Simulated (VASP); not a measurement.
Calculation: PBEsol GGA, VASP's PBE PAW potentials (set 64) (plane waves; VASP 6.6.1).

VASP ran on this input.

**POSCAR**
```
SrTe
1.0
  0.0000000000   2.9942146912   2.9942146912
  2.9942146912   0.0000000000   2.9942146912
  2.9942146912   2.9942146912   0.0000000000
Sr Te
1 1
Cart
  0.0000000000   0.0000000000   0.0000000000
  2.9942146912   2.9942146912   2.9942146912
```

INCAR:
```
! general
SYSTEM  = SrTe
PREC    = Accurate
ENCUT   = 500   ! plane-wave cut-off (eV)
LREAL   = .FALSE.
LASPH   = .TRUE.   ! aspherical one-centre terms

! electronic loop
EDIFF   = 1E-6
NELM    = 100   ! most electronic steps
ALGO    = Normal   ! blocked Davidson
LMAXMIX = 4

! smearing
ISMEAR  = 0   ! Gaussian
SIGMA   = 0.05

! functional
GGA     = PS

! ions
IBRION  = 2
NSW     = 40   ! most ionic steps
ISIF    = 3
EDIFFG  = -0.02
PSTRESS = 300   ! kbar

! output
LWAVE   = .FALSE.
LCHARG  = .FALSE.
```

KPOINTS:
```
K-points
0
gamma
8 8 8
```

POTCAR, in this order: Sr_sv Te (PBE.64 set). Program: vasp_std.

The resulting files:

### OUTCAR
```
 ion  position               nearest neighbor table
   1  0.000  0.000  0.000-   2 2.99   2 2.99   2 2.99   2 2.99   2 2.99   2 2.99
   2  0.500  0.500  0.500-   1 2.99   1 2.99   1 2.99   1 2.99   1 2.99   1 2.99
  LATTYP: Found a face centered cubic cell.
 ALAT       =     5.9884293824
 Subroutine PRICEL returns:
 Original cell was already a primitive cell.
 Subroutine GETGRP returns: Found 48 space group operations
The static configuration has the point symmetry O_h .
The dynamic configuration has the point symmetry O_h .
 Subroutine INISYM returns: Found 48 space group operations
 Subroutine IBZKPT returns following result:
 Found     29 irreducible k-points:

 Following reciprocal coordinates:
            Coordinates               Weight
  0.000000  0.000000  0.000000      1.000000
  0.125000  0.000000  0.000000      8.000000
  0.250000  0.000000  0.000000      8.000000
  0.375000  0.000000  0.000000      8.000000
  0.500000  0.000000  0.000000      4.000000
  0.125000  0.125000  0.000000      6.000000
  0.250000  0.125000  0.000000     24.000000
  0.375000  0.125000  0.000000     24.000000
  0.500000  0.125000  0.000000     24.000000
 -0.375000  0.125000  0.000000     24.000000
 -0.250000  0.125000  0.000000     24.000000
 -0.125000  0.125000  0.000000     12.000000
  0.250000  0.250000  0.000000      6.000000
  0.375000  0.250000  0.000000     24.000000
  0.500000  0.250000  0.000000     24.000000
 -0.375000  0.250000  0.000000     24.000000
 -0.250000  0.250000  0.000000     12.000000
  0.375000  0.375000  0.000000      6.000000
  0.500000  0.375000  0.000000     24.000000
 -0.375000  0.375000  0.000000     12.000000
  0.500000  0.500000  0.000000      3.000000
  0.375000  0.250000  0.125000     24.000000
  0.500000  0.250000  0.125000     48.000000
 -0.375000  0.250000  0.125000     24.000000
  0.500000  0.375000  0.125000     24.000000
 -0.375000  0.375000  0.125000     48.000000
 -0.250000  0.375000  0.125000     24.000000
 -0.375000  0.500000  0.125000     12.000000
 -0.250000  0.500000  0.250000      6.000000
   k-points           NKPTS =     29   k-points in BZ     NKDIM =     29   number of bands    NBANDS=     12
   number of dos      NEDOS =    301   number of ions     NIONS =      2
   total plane-waves  NPLWV =  32768
   dimension x,y,z NGX =    32 NGY =   32 NGZ =   32
   dimension x,y,z NGXF=    64 NGYF=   64 NGZF=   64
   ions per type =               1   1
   PREC   = accura    normal or accurate (medium, high low for compatibility)
   ISTART =      0    job   : 0-new  1-cont  2-samecut
   ICHARG =      2    charge: 1-file 2-atom 10-const
   ISPIN  =      1    spin polarized calculation?
   LNONCOLLINEAR =      F non collinear calculations
   LSORBIT =      F    spin-orbit coupling
   INIWAV =      1    electr: 0-lowe 1-rand  2-diag
   ENCUT  =  500.0 eV  36.75 Ry    6.06 a.u.   7.72  7.72  7.72*2*pi/ulx,y,z
   NELM   =    100;   NELMIN=  2; NELMDL= -5     # of ELM steps
   EDIFF  = 0.1E-05   stopping-criterion for ELM
   LREAL  =      F    real-space projection
   NLSPLINE    = F    spline interpolate recip. space projectors
   LMAXMIX     =    4 max onsite mixed and CHGCAR
   VOSKOWN=      0    Vosko Wilk Nusair interpolation
   EDIFFG = -.2E-01   stopping-criterion for IOM
   NSW    =     40    number of steps for IOM
   NBLOCK =      1;   KBLOCK =     40    inner block; outer block
   IBRION =      2    ionic relax: 0-MD 1-quasi-New 2-CG
   NFREE  =      1    steps in history (QN), initial steepest desc. (CG)
   ISIF   =      3    stress and relaxation
   ISYM   =      2    0-nonsym 1-usesym 2-fastsym
   TEIN   =    0.0    initial temperature
   TEBEG  =    0.0;   TEEND  =   0.0 temperature during run
   SMASS  =  -3.00    Nose mass-parameter (am)
...
```

File OSZICAR:
```
       N       E                     dE             d eps       ncg     rms          rms(c)
DAV:   1     0.679002493085E+02    0.67900E+02   -0.72554E+03   696   0.117E+03
DAV:   2    -0.431002811116E+01   -0.72210E+02   -0.67642E+02   856   0.209E+02
DAV:   3    -0.788489219986E+01   -0.35749E+01   -0.35486E+01   968   0.420E+01
DAV:   4    -0.803194799110E+01   -0.14706E+00   -0.14691E+00   996   0.766E+00
DAV:   5    -0.803469742597E+01   -0.27494E-02   -0.27493E-02   940   0.961E-01    0.300E+01
DAV:   6    -0.795635554228E+01    0.78342E-01   -0.79340E-02   832   0.208E+00    0.177E+01
DAV:   7    -0.793761660931E+01    0.18739E-01   -0.10058E-01   952   0.261E+00    0.625E-01
DAV:   8    -0.793634804865E+01    0.12686E-02   -0.85952E-03   816   0.566E-01    0.192E-01
DAV:   9    -0.793643077527E+01   -0.82727E-04   -0.47411E-04   932   0.159E-01    0.490E-02
DAV:  10    -0.793643899724E+01   -0.82220E-05   -0.34448E-05   912   0.408E-02    0.255E-02
DAV:  11    -0.793644375939E+01   -0.47621E-05   -0.39312E-06   864   0.183E-02    0.564E-03
DAV:  12    -0.793644380477E+01   -0.45384E-07   -0.36017E-07   516   0.553E-03
   1 F= 0.21164126E+01 E0= 0.21164126E+01  d E =0.211641E+01
       N       E                     dE             d eps       ncg     rms          rms(c)
DAV:   1    -0.102528482157E+02   -0.23164E+01   -0.12357E+02   752   0.936E+01    0.439E+01
DAV:   2    -0.616829952057E+01    0.40845E+01   -0.66557E+00   732   0.268E+01    0.116E+01
DAV:   3    -0.502265921079E+01    0.11456E+01   -0.42489E+00  1168   0.139E+01    0.356E+00
DAV:   4    -0.507000607070E+01   -0.47347E-01   -0.20433E-01  1100   0.293E+00    0.279E+00
DAV:   5    -0.512766462856E+01   -0.57659E-01   -0.91457E-02  1112   0.169E+00    0.734E-01
DAV:   6    -0.513626621100E+01   -0.86016E-02   -0.21006E-02  1132   0.958E-01    0.492E-01
DAV:   7    -0.513601668785E+01    0.24952E-03   -0.64826E-04   840   0.237E-01    0.182E-01
DAV:   8    -0.513600143673E+01    0.15251E-04   -0.17242E-04  1092   0.706E-02    0.407E-02
DAV:   9    -0.513600214157E+01   -0.70484E-06   -0.14503E-05  1076   0.366E-02    0.169E-02
DAV:  10    -0.513600254955E+01   -0.40798E-06   -0.11748E-06   660   0.813E-03
   2 F= 0.26504270E+01 E0= 0.26507576E+01  d E =0.534014E+00
       N       E                     dE             d eps       ncg     rms          rms(c)
DAV:   1    -0.910214647318E+01   -0.39661E+01   -0.48823E+01   728   0.610E+01    0.239E+01
DAV:   2    -0.807694178745E+01    0.10252E+01   -0.59930E+00  1068   0.172E+01    0.131E+01
DAV:   3    -0.749954863126E+01    0.57739E+00   -0.62854E-01  1192   0.550E+00    0.126E+01
DAV:   4    -0.733439032148E+01    0.16516E+00   -0.44150E-01  1108   0.405E+00    0.649E+00
DAV:   5    -0.732516052959E+01    0.92298E-02   -0.27448E-01  1136   0.321E+00    0.526E-01
DAV:   6    -0.732668777314E+01   -0.15272E-02   -0.49797E-03   792   0.596E-01    0.282E-01
DAV:   7    -0.732720934618E+01   -0.52157E-03   -0.14235E-03  1100   0.256E-01    0.470E-02
DAV:   8    -0.732719461696E+01    0.14729E-04   -0.20498E-05   800   0.408E-02    0.619E-02
DAV:   9    -0.732719375498E+01    0.86198E-06   -0.25012E-05  1068   0.206E-02    0.942E-03
DAV:  10    -0.732719434646E+01   -0.59147E-06   -0.99169E-07   576   0.700E-03
   3 F= 0.19758753E+01 E0= 0.19760321E+01  d E =-.140537E+00
       N       E                     dE             d eps       ncg     rms          rms(c)
DAV:   1    -0.728759910312E+01    0.39595E-01   -0.33823E-02   752   0.156E+00    0.420E-01
DAV:   2    -0.728666777897E+01    0.93132E-03   -0.30834E-03   844   0.483E-01    0.239E-01
DAV:   3    -0.728626058913E+01    0.40719E-03   -0.73897E-04  1172   0.198E-01    0.169E-01
DAV:   4    -0.728625102762E+01    0.95615E-05   -0.13505E-04  1148   0.725E-02    0.801E-02
DAV:   5    -0.728626621655E+01   -0.15189E-04   -0.59773E-05  1156   0.441E-02    0.836E-03
DAV:   6    -0.728626764839E+01   -0.14318E-05   -0.16037E-06   720   0.116E-02    0.466E-03
DAV:   7    -0.728626762287E+01    0.25523E-07   -0.10269E-07   380   0.298E-03
   4 F= 0.19753304E+01 E0= 0.19754957E+01  d E =-.141082E+00
```

OUTCAR:
```
------------------------ aborting loop because EDIFF is reached ----------------------------------------
  FORCE on cell =-STRESS in cart. coord.  units (eV):
  Direction    XX          YY          ZZ          XY          YZ          ZX
  --------------------------------------------------------------------------------------
  Total        9.2325327      9.2325327      9.2325327      0.0000000      0.0000000     -0.0000000
  in kB      299.0585218    299.0585218    299.0585218      0.0000000      0.0000000     -0.0000000
  external PRESSURE =      -0.9414782 kB  Pullay stress =     300.0000000 kB
  volume of cell :       49.46
      direct lattice vectors                 reciprocal lattice vectors
     0.000000000  2.913500432  2.913500432    -0.171614871  0.171614871  0.171614871
     2.913500432  0.000000000  2.913500432     0.171614871 -0.171614871  0.171614871
     2.913500432  2.913500432  0.000000000     0.171614871  0.171614871 -0.171614871
 POSITION                                       TOTAL-FORCE (eV/Angst)
 -----------------------------------------------------------------------------------
      2.91350      5.82700      2.91350         0.000000     -0.000000      0.000000
      2.91350      2.91350      2.91350        -0.000000      0.000000     -0.000000
 -----------------------------------------------------------------------------------
    total drift:                               -0.000000     -0.000000     -0.000000
  FREE ENERGIE OF THE ION-ELECTRON SYSTEM (eV)
  ---------------------------------------------------
  free  energy   TOTEN  =        -7.2862676229 eV

  energy  without entropy=       -7.2859370533  energy(sigma->0) =       -7.28610234
  enthalpy is  TOTEN    =         1.9753304207 eV   P V=        9.2615980436

 reached required accuracy - stopping structural energy minimisation
```
(Selected blocks of OUTCAR.)

File CONTCAR:
```
SrTe
   1.00000000000000
     0.0000000000000000    2.9135004322041693    2.9135004322041693
     2.9135004322041693    0.0000000000000000    2.9135004322041693
     2.9135004322041693    2.9135004322041693    0.0000000000000000
  Sr              Te
     1     1
Direct
     1.0000000000000000    0.0000000000000000    1.0000000000000000
     0.5000000000000000    0.5000000000000000    0.5000000000000000
```

Energy and stress use the plane-wave basis of the starting cell.

The compound is SrTe in the rock salt structure. This run relaxes it under an external pressure of 30 GPa. Symmetry was kept, so distortions that lower it aren't found.
